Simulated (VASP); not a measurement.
Here is the system:

```xyz
1
Lattice="0.0000 2.5754 2.5754 2.5754 0.0000 2.5754 2.5754 2.5754 0.0000" Properties=species:S:1:pos:R:3 pbc="T T T"
La     0.0000     0.0000     0.0000
```

Calculation: PBEsol GGA, VASP's PBE PAW potentials (set 64) (plane waves; VASP). Numerical set-up: 400 eV cut-off, Gaussian smearing of 0.050 eV, potentials La.

Task: Give the energies of bands 5 to 8 at the high-symmetry points, in eV from the Fermi level.

Result: 
```tsv
band	Γ	X	U	L	W
5	-3.18	-2.22	-1.50	-1.84	-0.90
6	1.38	-1.60	-0.32	1.30	0.50
7	1.54	2.10	1.70	1.30	0.50
8	1.54	2.11	1.89	1.41	1.42
```

It has no gap at this level: it comes out as a metal or semimetal.

The structure was generated: La was put into the fcc type (Fm-3m), which need not be its known phase. It was relaxed first, which changed the volume by -9 %.
